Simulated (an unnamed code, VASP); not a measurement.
**Two plane-wave programs on Sc3TlHg**

```
Sc Tl Hg
1.0
     5.36832    0.00000    0.00000
     0.00000    5.36832    0.00000
     0.00000    0.00000    5.36832
Sc Tl Hg
3 1 1
Cartesian
  0.0000 2.6842 0.0000
  0.0000 0.0000 2.6842
  2.6842 0.0000 0.0000
  0.0000 0.0000 0.0000
  2.6842 2.6842 2.6842
```

Change from the starting cell: species swapped into the RbAgF3 type (Pm-3m, No. 221).

Alike in both runs: functional PBE; k mesh 8 × 8 × 8; occupations gaussian, width 0.1 eV; no spin polarisation.

The unnamed code relaxed the structure, and its values are those at the end. VASP's run is a single point on that final structure, the one shown.

```csv
,VASP,unnamed code
version,VASP 6.6.1,unnamed code
potentials or method,"VASP PAW PBE potentials, release 64 (Sc_sv, Tl_d, Hg)","scalar-relativistic, plane waves, PAW"
plane-wave cutoff (eV),520,420
valence electrons in the cell,58,66
```

|  | VASP | unnamed code | unnamed code less VASP |
| --- | --- | --- | --- |
| gap on the k mesh at the Fermi level (eV) | none | none | - |
| pressure (GPa) | 0.0 | 0.0 | -0.03 |

A gap of «none» marks a metal or a gap that the smearing closes. The two sets of potentials don't hold the same shells in valence.

Spin-orbit coupling is left out, which matters for the levels of Hg, Tl.

Run times:

|  | unnamed code | VASP |
| --- | --- | --- |
| wall time | 30 s | not given |
| run on | 1 thread | 1 core |
| processor | Arm Neoverse V1 | Intel Xeon Platinum 8488C (Sapphire Rapids) |
| launch command | `dft run input.yaml --threads 1 --pin off --max-ram 2048MiB --backend cpu --events-out ev --progress --plain --runs-dir out` | `mpirun -np 1 vasp_std > vasp.out` |

Each time is that of a single run on a host shared with other jobs, which can slow it. The unnamed code's time covers its whole relaxation, of 2 steps. The unnamed code was a development build.
